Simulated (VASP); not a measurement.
All values below come from PBEsol GGA, VASP's PBE PAW potentials (set 64) (plane waves; VASP).

Gaps are without spin-orbit coupling.

```json
{
 "volume_per_atom": "27.88 Å^3/atom",
 "band gap (over mesh and band path)": "1.24 eV",
 "smallest direct gap (over mesh and band path)": "1.24 eV",
 "hill_bulk_modulus": "51.8 GPa",
 "hill_shear_modulus": "24.1 GPa"
}
```

Q: Which relaxed crystal gives these values?
A. CsCl, Pm-3m (221)
B. CsI, Pm-3m (221)
C. ZnTe, F-43m (216)
D. TiPbO3, P4mm (99)

A: C, ZnTe, F-43m (216)
